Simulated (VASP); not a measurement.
# MoPd2 in VASP: further runs

The runs below take MoPd2 through single point, with PBEsol.

All numbers are computed with VASP 6.6.1; they aren't measurements. Logs are shortened: lines on timing, memory, paths and dates and some standing lists are left out, and cuts for length are marked.

## (1) The slab as given

The cell holds a slab with vacuum, 3 atoms: a = 2.729 Å, b = 2.729 Å, c = 32.965 Å, α = 90.00°, β = 90.00°, γ = 120.00°.

The cell was built by a generator and needn't be a form met in nature.

## (2) Single point, PBEsol

File INCAR:

```
SYSTEM = MoPd2
  PREC = Accurate
  ENCUT = 520
  EDIFF = 1E-6
  ISMEAR = 0
  SIGMA = 0.1
  LREAL = .FALSE.
  LASPH = .TRUE.
  NELM = 80
  ALGO = Normal
  ISIF = 2
  LWAVE = .FALSE.
  LCHARG = .TRUE.
  LDIPOL = .TRUE.
  IDIPOL = 3
  DIPOL = 0.5 0.5 0.236
  GGA = PS
  LELF = .TRUE.
  LVHAR = .TRUE.
  LVACPOTAV = .TRUE.
  NBANDS = 24
```

File KPOINTS:

```
regular mesh
0
G
  12 12 1
  0 0 0
```

File POSCAR:

```
MoPd2
1.0
    2.7287463044      0.0000028069      0.0000000000
   -1.3643755831      2.3631622166      0.0000000000
    0.0000000000      0.0000000000     32.9654392631
Pd Mo
2 1
Direct
    0.0000000000      0.0000000000      0.1696491234
    0.6666666667      0.3333333333      0.3030495680
    0.3333333333      0.6666666667      0.2363493457
```

Potentials or basis: VASP PAW PBE potentials, release 64 (Pd, Mo_sv).

Launch:

```console
$ cat potpaw_PBE.64/Pd/POTCAR potpaw_PBE.64/Mo_sv/POTCAR > POTCAR
$ mpirun -np 1 vasp_std > vasp.out
```

OUTCAR:

```text
SYSTEM = MoPd2
   PREC = Accurate
   ENCUT = 520
   EDIFF = 1E-6
   ISMEAR = 0
   LREAL = .FALSE.
   LASPH = .TRUE.
   NELM = 80
   ISIF = 2
   GGA = PS

 ion  position               nearest neighbor table
   1  0.000  0.000  0.170-   3 2.70   3 2.70   3 2.70
   2  0.667  0.333  0.303-   3 2.70   3 2.70   3 2.70
   3  0.333  0.667  0.236-   2 2.70   2 2.70   1 2.70   1 2.70   1 2.70   2 2.70

  LATTYP: Found a hexagonal cell.
 ALAT       =     2.7287463044
 C/A-ratio  =    12.0808003331

  Lattice vectors:

 A1 = (   2.7287463044,   0.0000028069,   0.0000000000)
 A2 = (  -1.3643755831,   2.3631622166,   0.0000000000)
 A3 = (   0.0000000000,   0.0000000000,  32.9654392631)

Analysis of symmetry for initial positions (statically):
=====================================================================
 Subroutine PRICEL returns:
 Original cell was already a primitive cell.

 Routine SETGRP: Setting up the symmetry group for a
 hexagonal supercell.

 Subroutine GETGRP returns: Found 12 space group operations
 (whereof  6 operations were pure point group operations)
 out of a pool of 24 trial point group operations.

The static configuration has the point symmetry C_3v.
 The point group associated with its full space group is D_3d.

Analysis of symmetry for dynamics (positions and initial velocities):
=====================================================================
 Subroutine PRICEL returns:
 Original cell was already a primitive cell.

 Routine SETGRP: Setting up the symmetry group for a
 hexagonal supercell.

 Subroutine GETGRP returns: Found 12 space group operations
 (whereof  6 operations were pure point group operations)
 out of a pool of 24 trial point group operations.

The dynamic configuration has the point symmetry C_3v.
 The point group associated with its full space group is D_3d.

 Subroutine INISYM returns: Found 12 space group operations
 (whereof  6 operations are pure point group operations),
 and found     1 'primitive' translations

----------------------------------------------------------------------------------------

                                     Primitive cell

  volume of cell :     212.5768

  direct lattice vectors                    reciprocal lattice vectors
     2.728746304  0.000002807  0.000000000     0.366468442  0.211581156  0.000000000
    -1.364375583  2.363162217  0.000000000    -0.000000435  0.423161558  0.000000000
     0.000000000  0.000000000 32.965439263     0.000000000  0.000000000  0.030334800

  length of vectors
     2.728746304  2.728746304 32.965439263     0.423161558  0.423161558  0.030334800

  position of ions in fractional coordinates (direct lattice)
     0.000000000  0.000000000  0.169649123
     0.666666667  0.333333333  0.303049568
     0.333333333  0.666666667  0.236349346

  ion indices of the primitive-cell ions
   primitive index   ion index
                 1           1
                 2           2
                 3           3

----------------------------------------------------------------------------------------

 KPOINTS: regular mesh

Automatic generation of k-mesh.
 Grid dimensions read from file:
 generate k-points for:   12   12    1

 Generating k-lattice:

  Cartesian coordinates                     Fractional coordinates (reciprocal lattice)
     0.030539037  0.017631763  0.000000000     0.083333333 -0.000000000  0.000000000
    -0.000000036  0.035263463  0.000000000     0.000000000  0.083333333  0.000000000
     0.000000000  0.000000000  0.030334800     0.000000000  0.000000000  1.000000000

  Length of vectors
     0.035263463  0.035263463  0.030334800

  Shift w.r.t. Gamma in fractional coordinates (k-lattice)
     0.000000000  0.000000000  0.000000000

 Subroutine IBZKPT returns following result:
 ===========================================

 Found     19 irreducible k-points:

 Following reciprocal coordinates:
            Coordinates               Weight
  0.000000  0.000000  0.000000      1.000000
  0.083333 -0.000000  0.000000      6.000000
  0.166667 -0.000000  0.000000      6.000000
  0.250000 -0.000000  0.000000      6.000000
  0.333333  0.000000  0.000000      6.000000
  0.416667 -0.000000  0.000000      6.000000
[... 11 lines left out ...]
  0.333333  0.250000  0.000000     12.000000
  0.333333  0.333333  0.000000      2.000000
   k-points           NKPTS =     19   k-points in BZ     NKDIM =     19   number of bands    NBANDS=     24
   number of dos      NEDOS =    301   number of ions     NIONS =      3
   total plane-waves  NPLWV = 100000
   dimension x,y,z NGX =    20 NGY =   20 NGZ =  250
   dimension x,y,z NGXF=    40 NGYF=   40 NGZF=  500
   ions per type =               2   1
   NGX,Y,Z   is equivalent  to a cutoff of  12.18, 12.18, 12.61 a.u.
   NGXF,Y,Z  is equivalent  to a cutoff of  24.37, 24.37, 25.22 a.u.
 SYSTEM =  MoPd2
   PREC   = accura    normal or accurate (medium, high low for compatibility)
   ISTART =      0    job   : 0-new  1-cont  2-samecut
   ICHARG =      2    charge: 1-file 2-atom 10-const
   ISPIN  =      1    spin polarized calculation?
   LNONCOLLINEAR =      F non collinear calculations
   LSORBIT =      F    spin-orbit coupling
   LASPH  =      T    aspherical Exc in radial PAW
   ENCUT  =  520.0 eV  38.22 Ry    6.18 a.u.   5.07  5.07 61.29*2*pi/ulx,y,z
   NELM   =     80;   NELMIN=  2; NELMDL= -5     # of ELM steps
   EDIFF  = 0.1E-05   stopping-criterion for ELM
   LREAL  =      F    real-space projection
   EDIFFG = 0.1E-04   stopping-criterion for IOM
   NSW    =      0    number of steps for IOM
   IBRION =     -1    ionic relax: 0-MD 1-quasi-New 2-CG
   NFREE  =      0    steps in history (QN), initial steepest desc. (CG)
   ISIF   =      2    stress and relaxation
   ISYM   =      2    0-nonsym 1-usesym 2-fastsym
   POTIM  = 0.5000    time-step for ionic-motion
   TEBEG  =    0.0;   TEEND  =   0.0 temperature during run
   PSTRESS=    0.0 pullay stress
   NELECT =      34.0000    total number of electrons
   NUPDOWN=      -1.0000    fix difference up-down
   EMIN   =  10.00;   EMAX   =-10.00  energy-range for DOS
   EFERMI =   0.00;   METHOD = LEGACY
   ISMEAR =     0;   SIGMA  =   0.10  broadening in eV -4-tet -1-fermi 0-gaus
   EFERMI_NEDOS =   21; number of points for ismear=-14 and -15
   IALGO  =     38    algorithm
   IMIX   =      4    mixing-type and parameters
     AMIX     =   0.40;   BMIX     =  1.00
     AMIX_MAG =   1.60;   BMIX_MAG =  1.00
  volume/ion in A,a.u.               =      70.86       478.18
  Fermi-wavevector in a.u.,A,eV,Ry     =   0.888647  1.679299 10.744428  0.789693
  Thomas-Fermi vector in A             =   2.010104
   LORBIT       =      0    0 simple, 1 ext, 2 COOP (PROOUT), +10 PAW based schemes
   GGA     = PS    functional components
   LHFCALC =     F    Hartree Fock is set to
   AEXX    =    0.0000 exact exchange contribution
   IVDW    =     0    specifies the selected vdW correction
   LEPSILON=     F    determine dielectric tensor
   LRPA    =     F    only Hartree local field effects (RPA)
 non-spin polarized calculation
 Gauss-broadening in eV      SIGMA  =   0.10
  energy-cutoff  :      520.00
  volume of cell :      212.58
 maximum number of plane-waves:      5775
   NGX = 11   NGY = 11   NGZ =123

 dipolmoment           0.000000      0.000000     -0.000000 electrons x Angstroem

 number of electron      33.9999999 magnetization

 dipolmoment           0.000000      0.000000      0.000001 electrons x Angstroem

 Free energy of the ion-electron system (eV)
  ---------------------------------------------------
  ext. energy  EPLUGINS =         0.00000000
  ---------------------------------------------------
  free energy    TOTEN  =       -22.72882807 eV

  energy without entropy =      -22.71004613  energy(sigma->0) =      -22.71943710

 E-fermi :  -1.0596     XC(G=0):  -3.3164

 val. band max:       -1.0727059562   @ k =   0.3333   0.2500   0.0000
 cond. band min:      -1.0074000568   @ k =   0.2500   0.2500   0.0000
 fundamental gap:      0.0653058994
 Fermi energy:        -1.0595579531

 k-point     1 :       0.0000    0.0000    0.0000
  band No.  band energies     occupation
      1     -62.2304      2.00000
      2     -36.4904      2.00000
      3     -35.5165      2.00000
      4     -35.5165      2.00000
      5      -8.0950      2.00000
      6      -6.9130      2.00000
[... 16 lines left out ...]
     23       1.2792      0.00000
     24       3.1468      0.00000

 k-point     2 :       0.0833   -0.0000    0.0000
  band No.  band energies     occupation
      1     -62.2155      2.00000
      2     -36.4760      2.00000
      3     -35.6144      2.00000
      4     -35.5385      2.00000
      5      -7.8520      2.00000
      6      -6.6949      2.00000
[... 16 lines left out ...]
     23       1.8257      0.00000
     24       3.3347      0.00000

 k-point     3 :       0.1667   -0.0000    0.0000
  band No.  band energies     occupation
      1     -62.1747      2.00000
      2     -36.4363      2.00000
      3     -35.8770      2.00000
      4     -35.5983      2.00000
      5      -7.2180      2.00000
      6      -6.1789      2.00000
[... 16 lines left out ...]
     23       2.8087      0.00000
     24       3.8959      0.00000

 k-point     4 :       0.2500   -0.0000    0.0000
  band No.  band energies     occupation
      1     -62.1183      2.00000
      2     -36.3817      2.00000
      3     -36.2252      2.00000
      4     -35.6790      2.00000
      5      -6.5482      2.00000
      6      -6.0010      2.00000
[... 16 lines left out ...]
     23       3.8749      0.00000
     24       4.8220      0.00000

 k-point     5 :       0.3333    0.0000    0.0000
  band No.  band energies     occupation
      1     -62.0613      2.00000
      2     -36.5624      2.00000
      3     -36.3267      2.00000
      4     -35.7585      2.00000
      5      -6.3318      2.00000
      6      -6.2813      2.00000
[... 16 lines left out ...]
     23       5.0532      0.00000
     24       6.0932      0.00000

 k-point     6 :       0.4167   -0.0000    0.0000
  band No.  band energies     occupation
      1     -62.0192      2.00000
      2     -36.8029      2.00000
      3     -36.2861      2.00000
      4     -35.8160      2.00000
      5      -6.6254      2.00000
      6      -6.3552      2.00000
[... 16 lines left out ...]
     23       5.9770      0.00000
     24       6.9599      0.00000
[... 244 lines left out ...]
 k-point    16 :       0.4167    0.1667    0.0000
  band No.  band energies     occupation
      1     -61.9904      2.00000
      2     -36.7783      2.00000
      3     -36.2583      2.00000
      4     -36.0647      2.00000
      5      -6.2939      2.00000
      6      -5.9514      2.00000
[... 16 lines left out ...]
     23       6.0223      0.00000
     24       6.6245      0.00000

 k-point    17 :       0.2500    0.2500    0.0000
  band No.  band energies     occupation
      1     -62.0039      2.00000
      2     -36.6375      2.00000
      3     -36.2713      2.00000
      4     -36.1167      2.00000
      5      -5.8842      2.00000
      6      -5.7765      2.00000
[... 16 lines left out ...]
     23       7.0266      0.00000
     24       8.1319      0.00000

 k-point    18 :       0.3333    0.2500    0.0000
  band No.  band energies     occupation
      1     -61.9828      2.00000
      2     -36.6505      2.00000
      3     -36.2598      2.00000
      4     -36.2509      2.00000
      5      -5.9326      2.00000
      6      -5.6303      2.00000
[... 16 lines left out ...]
     23       6.9906      0.00000
     24       7.4708      0.00000

 k-point    19 :       0.3333    0.3333    0.0000
  band No.  band energies     occupation
      1     -61.9750      2.00000
      2     -36.4854      2.00000
      3     -36.4854      2.00000
      4     -36.2435      2.00000
      5      -5.5984      2.00000
      6      -5.5984      2.00000
[... 16 lines left out ...]
     23       6.2859      0.00000
     24       7.1532      0.00000

------------------------ aborting loop because EDIFF is reached ----------------------------------------

  FORCE on cell =-STRESS in cart. coord.  units (eV):
  Direction    XX          YY          ZZ          XY          YZ          ZX
  --------------------------------------------------------------------------------------
  -------------------------------------------------------------------------------------
  Total        0.2885329      0.2885329     -0.2850585     -0.0000000     -0.0000000      0.0000000
  in kB        2.1746536      2.1746536     -2.1484671     -0.0000000     -0.0000000      0.0000000
  external PRESSURE =       0.7336134 kB  Pullay stress =       0.0000000 kB

 VOLUME and BASIS-vectors are now :
 -----------------------------------------------------------------------------
  energy-cutoff  :      520.00
  volume of cell :      212.58
      direct lattice vectors                 reciprocal lattice vectors
     2.728746304  0.000002807  0.000000000     0.366468442  0.211581156  0.000000000
    -1.364375583  2.363162217  0.000000000    -0.000000435  0.423161558  0.000000000
     0.000000000  0.000000000 32.965439263     0.000000000  0.000000000  0.030334800

 POSITION                                       TOTAL-FORCE (eV/Angst)
 -----------------------------------------------------------------------------------
      0.00000      0.00000      5.59256         0.000000      0.000000      0.059211
      1.36437      0.78772      9.99016         0.000000      0.000000     -0.059211
     -0.00000      1.57544      7.79136        -0.000000     -0.000000     -0.000000
 -----------------------------------------------------------------------------------
    total drift:                                0.000000     -0.000000      0.000014

  FREE ENERGIE OF THE ION-ELECTRON SYSTEM (eV)
  ---------------------------------------------------
  free  energy   TOTEN  =       -22.7288280692 eV

  energy  without entropy=      -22.7100461264  energy(sigma->0) =      -22.71943710

 vacuum level on the upper side and lower side of the slab         3.270         3.270
```

It took 65 s on 1 thread of Intel Xeon 6975P-C (Granite Rapids), shared host; peak memory 0.34 GiB.

Results:

```
Free energy                     : -22.7288 eV
Largest force                   : 0.059 eV/Å
Band gap on the k mesh          : none (metal or under the smearing width)
Work function of the upper face : 4.33 eV
Work function of the lower face : 4.33 eV
```

Forces on the atoms (eV/Å):
```
Pd   0.000  0.000  0.059
Pd   0.000  0.000 -0.059
Mo   0.000  0.000  0.000
```

Caveat: the PAW data sets were made with another functional, which shifts forces and pressure a little.

## (3) Single point, PBEsol

This run uses another cell than the first one, of 71.37 Å³/atom, 1.007 times its volume.

File INCAR:

```
PREC = Accurate
ENCUT = 520
EDIFF = 1E-6
ISMEAR = 0
SIGMA = 0.1
LREAL = False
LASPH = True
NELM = 60
ALGO = Normal
ISIF = 2
LWAVE = False
LCHARG = True
LDIPOL = True
IDIPOL = 3
DIPOL = 0.5 0.5 0.236
GGA = PS
LELF = True
LVHAR = True
LVACPOTAV = True
NBANDS = 24
```

File KPOINTS:

```
Automatic mesh
0
Gamma
  12 12 1
```

File POSCAR:

```
MoPd2
1.0
    2.7385264949      0.0000028170      0.0000000000
   -1.3692656870      2.3716321050      0.0000000000
    0.0000000000      0.0000000000     32.9654392631
Pd Mo
2 1
Direct
    0.0000000000      0.0000000000      0.1701328599
    0.6666666667      0.3333333333      0.3025658315
    0.3333333333      0.6666666667      0.2363493457
```

Potentials or basis: VASP PAW PBE potentials, release 64 (Pd, Mo_sv).

Launch:

```console
$ cat potpaw_PBE.64/Pd/POTCAR potpaw_PBE.64/Mo_sv/POTCAR > POTCAR
$ mpirun -np 1 vasp_std > vasp.out
```

It took 80 s on 1 thread of Intel Xeon 6975P-C (Granite Rapids), shared host; peak memory 0.34 GiB.

The run converged. Its results:

```yaml
Free_energy: -22.7309 eV
Largest_force: 0.011 eV/Å
Band_gap_on_the_k_mesh: none (metal or under the smearing width)
Work_function_of_the_upper_face: 4.32 eV
Work_function_of_the_lower_face: 4.32 eV
```

Forces on the atoms (eV/Å):
```
Pd   0.000  0.000 -0.011
Pd   0.000  0.000  0.011
Mo   0.000  0.000  0.000
```

Levels at points of the mesh, in eV from the Fermi level:
```tsv
k point	band 14	band 15	band 16	band 17	band 18	band 19	band 20	band 21
(0.00, 0.00, 0.00)	-2.14	-2.14	-1.51	-1.51	-0.37	-0.24	-0.24	0.89
(0.50, 0.00, 0.00)	-0.51	-0.23	-0.22	0.39	1.63	1.71	3.95	4.31
```

Caveat: the PAW data sets were made with another functional, which shifts forces and pressure a little.
